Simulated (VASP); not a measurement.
**AgSn (a cell with a defect): single point with LDA**

Crystal: AgSn (a cell with a defect).

```
Ag Sn
1.0
     0.00101    4.70499    0.00331
     4.71592    0.00101   -0.00231
     2.36123    2.34903   -5.65202
Ag Sn
2 2
Direct
  0.74893 0.22376 0.49869
  0.24864 0.76142 0.47360
  0.38129 0.35178 0.32585
  0.69308 0.67354 0.64315
```

The cell was built by a generator and needn't be a form met in nature.

```json
{
 "Program": "VASP 6.6.1",
 "Task": "single point",
 "Functional": "LDA",
 "Potentials or basis": "VASP PAW LDA potentials, release 64 (Ag, Sn_d)",
 "Cutoff": "520 eV",
 "k mesh": "3 × 3 × 3",
 "Occupations": "fermi-dirac, width 0.1 eV",
 "Spin": "no spin polarisation"
}
```

| Item | Value |
| --- | --- |
| Pressure | 11.1 GPa |
| Largest force | 3.806 eV/Å |
| Band gap on the k mesh | none (metal or under the smearing width) |

Forces in eV/Å, atoms in the order of the input:
```
Ag   1.323  2.819 -0.228
Ag   1.226  1.323  0.151
Sn  -0.835 -2.581  2.669
Sn  -1.714 -1.561 -2.593
```

Stress tensor (GPa, compression positive):
```
15.67 -1.24  1.08
-1.24 15.47 -1.17
 1.08 -1.17  2.30
```

Levels at points of the mesh, in eV from the Fermi level:
| k point | band 22 | band 23 | band 24 | band 25 | band 26 | band 27 | band 28 | band 29 |
| --- | --- | --- | --- | --- | --- | --- | --- | --- |
| (0.00, 0.00, 0.00) | -3.72 | -1.84 | -1.65 | -0.74 | 1.48 | 1.81 | 2.50 | 2.70 |

Run time: 41 s on 1 thread of Intel(R) Xeon(R) Platinum 8488C (Sapphire Rapids) (shared host), peak memory 0.21 GiB.

Caveat: the k mesh is coarse (spacing up to 0.48 Å⁻¹), so the values aren't converged.
